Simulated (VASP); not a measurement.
Consider the following.

```yaml
crystal:
  lattice:
    - [2.26649, -3.92567, 0.00567]
    - [2.26649, 3.92567, 0.00567]
    - [0.01486, 0.00000, 5.94544]
  atoms:
    - { symbol: Te, position: [0.00026, 0.26788, 0.66631] }
    - { symbol: Te, position: [0.73287, 0.73237, 0.00070] }
    - { symbol: Te, position: [0.26687, 0.99975, 0.33299] }
```

The numbers are results of PBE GGA, VASP's PBE PAW potentials (set 64) (plane waves; VASP), not measurements. Run with 480 eV cut-off, 6×6×4 Γ-centred mesh, Gaussian smearing of 0.050 eV, potentials Te.

Problem. What does the run give for the energy per atom (σ→0)?

Solution. 
```
Quantity                       Result
---------------------  --------------
energy per atom (σ→0)  -3.142 eV/atom
```

Total energies compare only between runs with the same potentials, cut-off and functional.

The compound is Te in the trig structure. This cell was strained or had an atom moved on purpose.
